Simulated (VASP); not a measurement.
Input of a VASP 6.6.1 run:

File INCAR:

```
PREC = Accurate ; ENCUT = 520
EDIFF = 1E-6 ; ISMEAR = 0
SIGMA = 0.05 ; LREAL = F
LASPH = T ; NELM = 150
ALGO = Normal ; ISIF = 2
LWAVE = F ; LCHARG = T
ISPIN = 2 ; MAGMOM = 0.05 0
LORBIT = 11 ; LMAXMIX = 6
GGA = PS ; LELF = T
LVHAR = T ; NBANDS = 20
```

The input KPOINTS:

```
regular mesh
0
Gamma
  10 10 10
```

Contents of POSCAR:

```
PaSi
1.0
    3.3784776996      0.0000000000      0.0000000000
    0.0000000000      3.3784776996      0.0000000000
    0.0000000000      0.0000000000      3.3784776996
Pa Si
1 1
Direct
    0.0000000000      0.0000000000      0.0000000000
    0.5000000000      0.5000000000      0.5000000000
```

Potentials or basis: VASP PAW PBE potentials, release 64 (Pa, Si).

The run is started by

```console
$ cat potpaw_PBE.64/Pa/POTCAR potpaw_PBE.64/Si/POTCAR > POTCAR
$ mpirun -np 1 vasp_std > vasp.out
```

Estimate the band gap on the k mesh.

none (metal or under the smearing width).

Estimate the net moment.

0.00 μB per cell.

Estimate the pressure.

5.5 GPa.

Caveat: the PAW data sets were made with another functional, which shifts forces and pressure a little; spin-orbit coupling is left out, which moves the levels of the heavy elements.

Cost: the PBEsol single point behind this (2 atoms in its input) took 47 s of wall time on one MPI rank of Intel Xeon Platinum 8559C (Emerald Rapids). The host was shared with other jobs, which can slow a run.
